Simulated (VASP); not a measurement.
Data:

```
CELL_PARAMETERS angstrom
      0.00000     2.09317     2.09317
      2.09317     0.00000     2.09317
      2.09317     2.09317     0.00000
ATOMIC_POSITIONS crystal
  Ni 0.00000 0.00000 0.00000
  O  0.50000 0.50000 0.50000
```

Method: PBE GGA, VASP's PBE PAW potentials (set 64) (plane waves; VASP). Numerical set-up: 500 eV cut-off, 10×10×10 Γ-centred mesh, Gaussian smearing of 0.050 eV, potentials Ni O.

The run has a spin-polarised start. Other spin orders were not tried in this run. This is ferromagnetic NiO. The real ground state is antiferromagnetic, which this cell with a single Ni atom can't hold.

### Question
The ions, cell shape and volume are relaxed. What does this cell relax into?

### Answer

```
CELL_PARAMETERS angstrom
      0.00000     2.10702     2.10702
      2.10702     0.00000     2.10702
      2.10702     2.10702     0.00000
ATOMIC_POSITIONS crystal
  Ni 0.00000 0.00000 0.00000
  O  0.50000 0.50000 0.50000
```
Space group Fm-3m (225), at a tolerance of 0.03 Å. The cell ends with 1.80 μB, on the sites 1.48 0.28 μB.

### Question
How do energy and volume change from the first to the last step?

### Answer
The energy (σ→0) changes by -2.0 meV/atom and the volume by +2.0 %, in 3 ionic steps.

The structure comes from a computed database's NiO entry (Fm-3m); how it stands against other phases isn't given here. This run relaxes it. Symmetry was kept, so distortions that lower it aren't found.
